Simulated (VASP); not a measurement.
These are PBEsol GGA, VASP's PBE PAW potentials (set 64) (plane waves; VASP) values and carry that method's errors.

VASP ran on this input.

File POSCAR:
```
MgSe
1.0
  0.0000000000   2.7315875034   2.7315875034
  2.7315875034   0.0000000000   2.7315875034
  2.7315875034   2.7315875034   0.0000000000
Mg Se
1 1
Cart
  0.0000000000   0.0000000000   0.0000000000
  1.3657937517   1.3657937517   1.3657937517
```

KPOINTS:
```
Automatic mesh
0
Gamma
8 8 8
0 0 0
```

INCAR:
```
# general
SYSTEM =MgSe
PREC   =Accurate
ENCUT  =500
LREAL  =.False.
LASPH  =.True.

# electronic loop
EDIFF  =1E-6
NELM   =100
ALGO   =Normal
LMAXMIX=4

# smearing
ISMEAR =0
SIGMA  =0.05

# functional
GGA    =PS

# ions
IBRION =2
NSW    =40
ISIF   =3
EDIFFG =-0.02
PSTRESS=300

# output
LWAVE  =.False.
LCHARG =.False.
```

POTCAR, in this order: Mg Se (PBE.64 set). Program: vasp_std.

Energy and stress use the plane-wave basis of the starting cell.

### Question
Estimate the energy per atom (σ→0), volume per atom, band gap (on the k-mesh).

### Answer

```
Item                              Result
------------------------  --------------
energy per atom (σ→0)     -3.490 eV/atom
band gap (on the k-mesh)         2.77 eV
volume per atom            18.95 Å³/atom
```

File OSZICAR:
```
...
DAV:   7    -0.699564054055E+01    0.11243E-06   -0.29181E-06   496   0.114E-02
   3 F= 0.11486421E+00 E0= 0.11486421E+00  d E =-.948437E-01
       N       E                     dE             d eps       ncg     rms          rms(c)
DAV:   1    -0.698014388427E+01    0.15497E-01   -0.24725E-03   480   0.312E-01    0.591E-02
DAV:   2    -0.698004694897E+01    0.96935E-04   -0.20374E-04   480   0.806E-02    0.209E-02
DAV:   3    -0.698002923760E+01    0.17711E-04   -0.86861E-05   504   0.496E-02    0.149E-02
DAV:   4    -0.698002927446E+01   -0.36860E-07   -0.50528E-07   360   0.623E-03
   4 F= 0.11475752E+00 E0= 0.11475752E+00  d E =-.949504E-01
```

The structure was generated: MgSe was put into the zinc blende type (F-43m), which need not be its known phase. This run relaxes it under an external pressure of 30 GPa. Symmetry was kept, so distortions that lower it aren't found.
